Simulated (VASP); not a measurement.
# B9C5 in VASP: further runs

B9C5 is run at these levels: PBE; tasks: single point.

Program: VASP 6.6.1. These are calculated values, not measurements. Logs are shortened: lines on timing, memory, paths and dates and some standing lists are left out, and cuts for length are marked.

## Step 1: The cell of the first run

The cell holds a disordered packing, 14 atoms: a = 4.732 Å, b = 4.986 Å, c = 4.827 Å, α = 91.42°, β = 89.05°, γ = 91.08°.

## Step 2: Single point, PBE

File INCAR:

```
SYSTEM = B9C5
PREC = Accurate ; ENCUT = 520
EDIFF = 1E-6 ; ISMEAR = -1
SIGMA = 0.3447 ; LREAL = .False.
LASPH = .True. ; NELM = 60
ALGO = Normal ; ISIF = 2
LWAVE = .False. ; LCHARG = .False.
GGA = PE ; ISYM = 0
NBANDS = 36
```

File KPOINTS:

```
Automatic mesh
0
Gamma
  1 1 1
  0.25 0.25 0.25
```

File POSCAR:

```
B9C5
1.0
    4.7317320000     -0.0454910000      0.0395370000
   -0.0454910000      4.9851620000     -0.0605250000
    0.0395370000     -0.0605250000      4.8261280000
C B
5 9
Direct
   -0.2768613086      0.4533733501      0.2430614537
    0.2203581631      0.0571465438      0.7237747308
    0.3869097329      0.1639918407      0.5243945780
    0.6666678524      0.7225389321      0.7003922445
    0.9272521990      0.6336957514      0.1906707955
    0.5204163003      0.4821871180      0.5174826851
    0.7480300788      0.8565424118     -0.0333077854
   -0.2837608598     -0.2700427542      0.4062732516
    0.1310190064      0.3660508830      1.0020283613
    0.6488488915      0.1911397985      1.1820086823
    0.2513483959      0.6547540774      0.8177952240
    0.9843649932      0.0875467399      0.9442863778
    0.2545193473      0.6384659381      0.2518429307
    0.3744909535     -0.0667618436      0.2527786231
```

Potentials or basis: VASP PAW PBE potentials, release 64 (C, B).

Started as:

```
$ cat potpaw_PBE.64/C/POTCAR potpaw_PBE.64/B/POTCAR > POTCAR
$ mpirun -np 1 vasp_std > vasp.out
```

OUTCAR:

```text
SYSTEM = B9C5
   PREC = Accurate
   ENCUT = 520
   EDIFF = 1E-6
   ISMEAR = -1
   LREAL = .False.
   LASPH = .True.
   NELM = 60
   ISIF = 2
   GGA = PE
   ISYM = 0

 ion  position               nearest neighbor table
   1  0.723  0.453  0.243-   5 1.33  10 1.37   8 1.57   6 1.63
   2  0.220  0.057  0.724-   3 1.35  12 1.54   9 2.06  11 2.08
   3  0.387  0.164  0.524-   2 1.35   6 1.70  14 1.72  10 2.05
   4  0.667  0.723  0.700-   8 1.44   7 1.49   6 1.62  11 2.06
   5  0.927  0.634  0.191-   1 1.33   8 1.51  13 1.58   7 1.80   9 1.87
   6  0.520  0.482  0.517-   4 1.62   8 1.63   1 1.63   3 1.70  13 1.99  11 2.09
   7  0.748  0.857  0.967-   4 1.49  12 1.59   5 1.80  10 2.00
   8  0.716  0.730  0.406-   4 1.44   5 1.51   1 1.57   6 1.63  14 2.08
   9  0.131  0.366  0.002-  12 1.56  11 1.79   5 1.87  13 1.88   2 2.06
  10  0.649  0.191  0.182-   1 1.37  14 1.84   7 2.00  12 2.01   3 2.05
  11  0.251  0.655  0.818-   9 1.79   4 2.06   2 2.08   6 2.09  13 2.10
  12  0.984  0.088  0.944-   2 1.54   9 1.56   7 1.59  10 2.01
  13  0.255  0.638  0.252-  14 1.57   5 1.58   9 1.88   6 1.99  11 2.10
  14  0.374  0.933  0.253-  13 1.57   3 1.72  10 1.84   8 2.08

IMPORTANT INFORMATION: All symmetrisations will be switched off!
NOSYMM: (Re-)initialisation of all symmetry stuff for point group C_1.

----------------------------------------------------------------------------------------

                                     Primitive cell

  volume of cell :     113.8060

  direct lattice vectors                    reciprocal lattice vectors
     4.731732000 -0.045491000  0.039537000     0.211371717  0.001908093 -0.001707687
    -0.045491000  4.985162000 -0.060525000     0.001908093  0.200643059  0.002500655
     0.039537000 -0.060525000  4.826128000    -0.001707687  0.002500655  0.207250796

  length of vectors
     4.732115840  4.985736944  4.826669444     0.211387227  0.200667713  0.207272916

  position of ions in fractional coordinates (direct lattice)
     0.723138691  0.453373350  0.243061454
     0.220358163  0.057146544  0.723774731
     0.386909733  0.163991841  0.524394578
     0.666667852  0.722538932  0.700392245
     0.927252199  0.633695751  0.190670795
     0.520416300  0.482187118  0.517482685
     0.748030079  0.856542412  0.966692215
     0.716239140  0.729957246  0.406273252
     0.131019006  0.366050883  0.002028361
     0.648848892  0.191139798  0.182008682
     0.251348396  0.654754077  0.817795224
     0.984364993  0.087546740  0.944286378
[... 80 lines left out ...]
   EMIN   =  10.00;   EMAX   =-10.00  energy-range for DOS
   EFERMI =   0.00;   METHOD = LEGACY
   ISMEAR =    -1;   SIGMA  =   0.34  broadening in eV -4-tet -1-fermi 0-gaus
   EFERMI_NEDOS =   21; number of points for ismear=-14 and -15
   IALGO  =     38    algorithm
   IMIX   =      4    mixing-type and parameters
     AMIX     =   0.40;   BMIX     =  1.00
     AMIX_MAG =   1.60;   BMIX_MAG =  1.00
  volume/ion in A,a.u.               =       8.13        54.86
  Fermi-wavevector in a.u.,A,eV,Ry     =   1.219137  2.303834 20.222262  1.486294
  Thomas-Fermi vector in A             =   2.354399
   LORBIT       =      0    0 simple, 1 ext, 2 COOP (PROOUT), +10 PAW based schemes
   GGA     = PE    functional components
   LHFCALC =     F    Hartree Fock is set to
   AEXX    =    0.0000 exact exchange contribution
   IVDW    =     0    specifies the selected vdW correction
   LEPSILON=     F    determine dielectric tensor
   LRPA    =     F    only Hartree local field effects (RPA)
 non-spin polarized calculation
  energy-cutoff  :      520.00
  volume of cell :      113.81
 maximum number of plane-waves:      3055
 NGX is ok and might be reduce to    36
   NGX = 17   NGY = 19   NGZ = 17

 number of electron      46.9999999 magnetization

 Free energy of the ion-electron system (eV)
  ---------------------------------------------------
  ext. energy  EPLUGINS =         0.00000000
  ---------------------------------------------------
  free energy    TOTEN  =       -90.95990259 eV

  energy without entropy =      -89.88912407  energy(sigma->0) =      -90.42451333

 E-fermi :   5.2370     XC(G=0): -11.0708

 val. band max:        5.0776168678   @ k =   0.2500   0.2500   0.2500
 cond. band min:       6.1232091155   @ k =   0.2500   0.2500   0.2500
 fundamental gap:      1.0455922478
 Fermi energy:         5.2369920897

 k-point     1 :       0.2500    0.2500    0.2500
  band No.  band energies     occupation
      1     -13.3770      2.00000
      2     -10.2554      2.00000
      3      -9.3586      2.00000
      4      -7.8483      2.00000
      5      -6.5570      2.00000
      6      -6.0656      2.00000
[... 27 lines left out ...]
     34      11.1429      0.00000
     35      11.6193      0.00000
 [bands above 35 left out]

------------------------ aborting loop because EDIFF is reached ----------------------------------------

  FORCE on cell =-STRESS in cart. coord.  units (eV):
  Direction    XX          YY          ZZ          XY          YZ          ZX
  --------------------------------------------------------------------------------------
  -------------------------------------------------------------------------------------
  Total       11.3484698      8.5253788      3.4648185     -1.7456181     -4.1741467    -10.0977186
  in kB      159.7654195    120.0215308     48.7782219    -24.5750675    -58.7642490   -142.1571610
  external PRESSURE =     109.5217241 kB  Pullay stress =       0.0000000 kB

 VOLUME and BASIS-vectors are now :
 -----------------------------------------------------------------------------
  energy-cutoff  :      520.00
  volume of cell :      113.81
      direct lattice vectors                 reciprocal lattice vectors
     4.731732000 -0.045491000  0.039537000     0.211371717  0.001908093 -0.001707687
    -0.045491000  4.985162000 -0.060525000     0.001908093  0.200643059  0.002500655
     0.039537000 -0.060525000  4.826128000    -0.001707687  0.002500655  0.207250796

 POSITION                                       TOTAL-FORCE (eV/Angst)
 -----------------------------------------------------------------------------------
      3.41068      2.21253      1.17420        -1.768935     -2.197246      1.196256
      1.06869      0.23105      3.49828        -1.013370     -1.968493      0.393812
      1.84403      0.76819      2.53617         0.291461      0.382531     -0.680203
      3.14932      3.52925      3.36281        -1.534269     -1.168140      1.220552
      4.36622      3.10535      0.91851         2.326791      2.478034     -1.154883
      2.46100      2.34879      2.48883        -3.837665     -2.905259      1.747083
      3.53873      4.17747      4.64311        -1.188670      0.598717      2.243012
      3.37191      3.58178      1.94486         0.405403      2.991850     -0.552877
      0.60337      1.81874     -0.00719         1.300113      4.207301      0.246234
      3.06868      0.91233      0.89248        -0.722301     -6.518389     -1.394712
      1.19186      3.20312      3.91709         1.739154      0.416699     -0.867205
      4.69110      0.33450      4.59087         1.865700      1.488566     -0.842670
      1.18523      3.15603      1.18685        -1.804269     -2.576692     -1.242744
      1.73953      4.62001      1.17826         3.940859      4.770520     -0.311654
 -----------------------------------------------------------------------------------
    total drift:                               -0.000024     -0.000314      0.000134

  FREE ENERGIE OF THE ION-ELECTRON SYSTEM (eV)
  ---------------------------------------------------
  free  energy   TOTEN  =       -90.9599025855 eV

  energy  without entropy=      -89.8891240701  energy(sigma->0) =      -90.42451333
```

Wall time 5.9 s (1 thread of Intel Xeon 6975P-C (Granite Rapids), shared host); peak memory 0.19 GiB.

What came out:

| Item | Value |
| --- | --- |
| Free energy | -90.9599 eV |
| Pressure | 11.0 GPa |
| Largest force | 6.705 eV/Å |
| Band gap on the k mesh | zero (an odd number of electrons rules out a gap without spin polarisation) |

Forces on the atoms (eV/Å):
```
C   -1.769 -2.197  1.196
C   -1.013 -1.968  0.394
C    0.291  0.383 -0.680
C   -1.534 -1.168  1.221
C    2.327  2.478 -1.155
B   -3.838 -2.905  1.747
B   -1.189  0.599  2.243
B    0.405  2.992 -0.553
B    1.300  4.207  0.246
B   -0.722 -6.518 -1.395
B    1.739  0.417 -0.867
B    1.866  1.489 -0.843
B   -1.804 -2.577 -1.243
B    3.941  4.771 -0.312
```

Stress tensor (GPa, compression positive):
```
 15.98  -2.46 -14.22
 -2.46  12.00  -5.88
-14.22  -5.88   4.88
```

Caveat: the k points lie up to 1.33 Å⁻¹ apart, too coarse for converged energies and pressures of a metal; the atoms stand as in a frame of molecular dynamics; so wide a smearing shifts energies and pressures.

## Step 3: Single point, PBE

File INCAR:

```
SYSTEM = B9C5
ALGO = Normal
EDIFF = 1E-7
ENCUT = 520
GGA = PE
ISIF = 2
ISMEAR = -1
ISYM = 0
LASPH = .TRUE.
LCHARG = .FALSE.
LREAL = .FALSE.
LWAVE = .FALSE.
NBANDS = 36
NELM = 60
PREC = Accurate
SIGMA = 0.3447
```

KPOINTS is that of step 2.

File POSCAR:

```
B9C5
1.0
    4.7317320000     -0.0454910000      0.0395370000
   -0.0454910000      4.9851620000     -0.0605250000
    0.0395370000     -0.0605250000      4.8261280000
C B
5 9
Direct
   -0.3775879935      0.3591950323      0.2618138134
    0.2597073918     -0.0715211010      0.7780979150
    0.3315813774      0.0624256811      0.5414318852
    0.9283900156      0.5170955089      0.7390911409
    0.6419076816      0.6186622316      0.2031627482
    0.4169251887      0.3580076309      0.4841254606
    0.8023699215      0.8035747009     -0.0278983361
   -0.3558114010     -0.3438373533      0.5746436811
    0.1756403913      0.4223212135      0.9116663912
    0.7811527025      0.0955810693      1.1049103152
    0.1756472892      0.6113533106      0.5712667779
    1.0367490505      0.0543318896      0.8910123168
    0.3004149008      0.5126710555      0.2143591947
    0.5421245789     -0.0811945985      0.2851546245
```

Potentials or basis: VASP PAW PBE potentials, release 64 (C, B).

Started as:

```
$ cat potpaw_PBE.64/C/POTCAR potpaw_PBE.64/B/POTCAR > POTCAR
$ mpirun -np 1 vasp_std > vasp.out
```

OUTCAR:

```text
SYSTEM = B9C5
   EDIFF = 1E-7
   ENCUT = 520
   GGA = PE
   ISIF = 2
   ISMEAR = -1
   ISYM = 0
   LASPH = .TRUE.
   LREAL = .FALSE.
   NELM = 60
   PREC = Accurate

 ion  position               nearest neighbor table
   1  0.622  0.359  0.262-   5 1.33   6 1.44  10 1.68  13 1.74   8 2.09
   2  0.260  0.928  0.778-  12 1.34   3 1.37  11 1.89
   3  0.332  0.062  0.541-   2 1.37   6 1.55  14 1.73
   4  0.928  0.517  0.739-  11 1.49   9 1.54   8 1.74   7 1.89
   5  0.642  0.619  0.203-   1 1.33  14 1.62   7 1.63  13 1.69   8 1.80
   6  0.417  0.358  0.484-   1 1.44   3 1.55  13 1.64  11 1.76   8 1.87
   7  0.802  0.804  0.972-  10 1.58   5 1.63  12 1.70   4 1.89  14 2.01
   8  0.644  0.656  0.575-   4 1.74   5 1.80   6 1.87  14 2.01   1 2.09
   9  0.176  0.422  0.912-   4 1.54  13 1.63  11 1.91  12 1.94
  10  0.781  0.096  0.105-   7 1.58  12 1.59  14 1.67   1 1.68
  11  0.176  0.611  0.571-   4 1.49   6 1.76  13 1.87   2 1.89   9 1.91
[... 193 lines left out ...]
 [bands above 35 left out]

------------------------ aborting loop because EDIFF is reached ----------------------------------------

  FORCE on cell =-STRESS in cart. coord.  units (eV):
  Direction    XX          YY          ZZ          XY          YZ          ZX
  --------------------------------------------------------------------------------------
  -------------------------------------------------------------------------------------
  Total        9.3726403     18.6272578      2.8363273      0.3910302    -12.2662388     -6.2577020
  in kB      131.9494030    262.2372619     39.9302315      5.5049798   -172.6859062    -88.0968449
  external PRESSURE =     144.7056321 kB  Pullay stress =       0.0000000 kB

 VOLUME and BASIS-vectors are now :
 -----------------------------------------------------------------------------
  energy-cutoff  :      520.00
  volume of cell :      113.81
      direct lattice vectors                 reciprocal lattice vectors
     4.731732000 -0.045491000  0.039537000     0.211371717  0.001908093 -0.001707687
    -0.045491000  4.985162000 -0.060525000     0.001908093  0.200643059  0.002500655
     0.039537000 -0.060525000  4.826128000    -0.001707687  0.002500655  0.207250796

 POSITION                                       TOTAL-FORCE (eV/Angst)
 -----------------------------------------------------------------------------------
      2.93910      1.74648      1.26641         2.375534     -3.048515     -3.500722
      1.21739      4.56971      3.70927         4.617944     -3.886896     -5.980662
      1.58752      0.26335      2.62235         2.355959     -0.189827     -1.931823
      4.39859      2.49084      3.57236        -2.171389      1.440313      0.790516
      3.01722      3.04263      0.96842         1.578170      5.158193     -1.690688
      1.97563      1.73646      2.33127        -3.187985     -2.468404      4.931171
      3.79848      3.91061      4.67457        -1.673421     -2.813256      0.792488
      3.04100      3.20699      2.75906         2.036723     -1.607898      0.909789
      0.84792      2.04217      4.38120        -3.569073     -1.279741     -0.467165
      3.69601      0.43460      0.53141        -2.277577      4.057464      2.869516
      0.82589      3.00513      2.72695         3.050848      0.909946     -0.208633
      0.20664      0.21525      4.29830        -4.073817      4.943528      3.455695
      1.40664      2.52911      1.01537         0.546082      0.529900     -1.430985
      2.53466      4.53847      1.34202         0.392003     -1.744808      1.461505
 -----------------------------------------------------------------------------------
    total drift:                               -0.000091     -0.000023      0.000003

  FREE ENERGIE OF THE ION-ELECTRON SYSTEM (eV)
  ---------------------------------------------------
  free  energy   TOTEN  =       -91.1591256122 eV

  energy  without entropy=      -89.8678426132  energy(sigma->0) =      -90.51348411
```

OSZICAR:

```text
N       E                     dE             d eps       ncg     rms          rms(c)
DAV:   1     0.153295200828E+03    0.15330E+03   -0.21819E+04    72   0.117E+03
DAV:   2    -0.807854403671E+02   -0.23408E+03   -0.20926E+03    84   0.250E+02
DAV:   3    -0.985906413554E+02   -0.17805E+02   -0.17095E+02    88   0.595E+01
DAV:   4    -0.990722921044E+02   -0.48165E+00   -0.47860E+00    88   0.102E+01
DAV:   5    -0.990859547655E+02   -0.13663E-01   -0.13657E-01    92   0.153E+00    0.153E+01
DAV:   6    -0.922772227446E+02    0.68087E+01   -0.10377E+01    88   0.153E+01    0.777E+00
DAV:   7    -0.912585468813E+02    0.10187E+01   -0.33325E+00    88   0.848E+00    0.358E+00
DAV:   8    -0.911577899045E+02    0.10076E+00   -0.33588E-01    88   0.294E+00    0.129E+00
DAV:   9    -0.911582349716E+02   -0.44507E-03   -0.49586E-02    88   0.107E+00    0.450E-01
DAV:  10    -0.911587805589E+02   -0.54559E-03   -0.55067E-03    88   0.412E-01    0.148E-01
DAV:  11    -0.911590059353E+02   -0.22538E-03   -0.10277E-03    88   0.169E-01    0.548E-02
DAV:  12    -0.911591009376E+02   -0.95002E-04   -0.22876E-04    88   0.731E-02    0.234E-02
DAV:  13    -0.911591198044E+02   -0.18867E-04   -0.26482E-05    88   0.265E-02    0.993E-03
DAV:  14    -0.911591249605E+02   -0.51561E-05   -0.70010E-06    88   0.125E-02    0.292E-03
DAV:  15    -0.911591254609E+02   -0.50040E-06   -0.65830E-07    88   0.407E-03    0.110E-03
DAV:  16    -0.911591255883E+02   -0.12739E-06   -0.11778E-07    56   0.171E-03    0.368E-04
DAV:  17    -0.911591256122E+02   -0.23918E-07   -0.20412E-08    48   0.667E-04
   1 F= -.91159126E+02 E0= -.90513484E+02  d E =-.129128E+01
```

It took 6.7 s on 1 thread of Intel Xeon 6975P-C (Granite Rapids), shared host; peak memory 0.2 GiB.

Results:

```yaml
Free_energy: -91.1591 eV
Pressure: 14.5 GPa
Largest_force: 8.497 eV/Å
Band_gap_on_the_k_mesh: zero (an odd number of electrons rules out a gap without spin polarisation)
```

Forces on the atoms (eV/Å):
```
C    2.376 -3.049 -3.501
C    4.618 -3.887 -5.981
C    2.356 -0.190 -1.932
C   -2.171  1.440  0.791
C    1.578  5.158 -1.691
B   -3.188 -2.468  4.931
B   -1.673 -2.813  0.792
B    2.037 -1.608  0.910
B   -3.569 -1.280 -0.467
B   -2.278  4.057  2.870
B    3.051  0.910 -0.209
B   -4.074  4.944  3.456
B    0.546  0.530 -1.431
B    0.392 -1.745  1.462
```

Levels at points of the mesh, in eV from the Fermi level:
```tsv
k point	band 20	band 21	band 22	band 23	band 24	band 25	band 26	band 27	band 28	band 29
(0.25, 0.25, 0.25)	-2.29	-1.79	-0.95	-0.52	-0.14	0.62	1.73	2.51	3.19	4.05
```

Caveat: the k points lie up to 1.33 Å⁻¹ apart, too coarse for converged energies and pressures of a metal; the atoms stand as in a frame of molecular dynamics; so wide a smearing shifts energies and pressures.

(Part 1 of 2 ends here.)
